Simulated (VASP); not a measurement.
Consider the following.

```xyz
2
Lattice="0.0000 2.9220 2.9220 2.9220 0.0000 2.9220 2.9220 2.9220 0.0000" Properties=species:S:1:pos:R:3 pbc="T T T"
Rh     0.0000     0.0000     0.0000
Sb     1.4610     1.4610     1.4610
```

Computed with r2SCAN meta-GGA, VASP's PBE PAW potentials (set 64) (plane waves; VASP). Numerical set-up: 400 eV cut-off, 12×12×12 Γ-centred mesh, tetrahedra with Blöchl corrections, potentials Rh_pv Sb.

Unless said otherwise, spin-orbit coupling is left out, though it shifts the bands of the heavy elements here.

Problem. Tabulate the total density of states (states/eV per cell) against energy (eV; zero at the valence-band maximum or, without a gap, the Fermi level).

Solution. 
(E (eV), DOS (states/eV)): (-9.98, 1.69); (-9.38, 0.17); (-8.90, 0.00); (-8.30, 0.00); (-7.70, 0.00); (-7.22, 0.00); (-6.62, 0.00); (-6.02, 0.00); (-5.54, 0.00); (-4.94, 0.36); (-4.34, 5.37); (-3.86, 2.89); (-3.26, 2.62); (-2.66, 0.00); (-2.18, 8.77); (-1.58, 0.14); (-0.98, 1.21); (-0.50, 1.00); (0.10, 1.16); (0.70, 1.46); (1.18, 1.32); (1.78, 1.20); (2.38, 1.06); (2.86, 0.67); (3.46, 0.39)
Within 2 eV below the Fermi level the largest weight inside VASP's projection spheres is Rh d.

The structure was generated: RhSb was put into the zinc blende type (F-43m), which need not be its known phase. It was relaxed first, which changed the volume by -27 %.
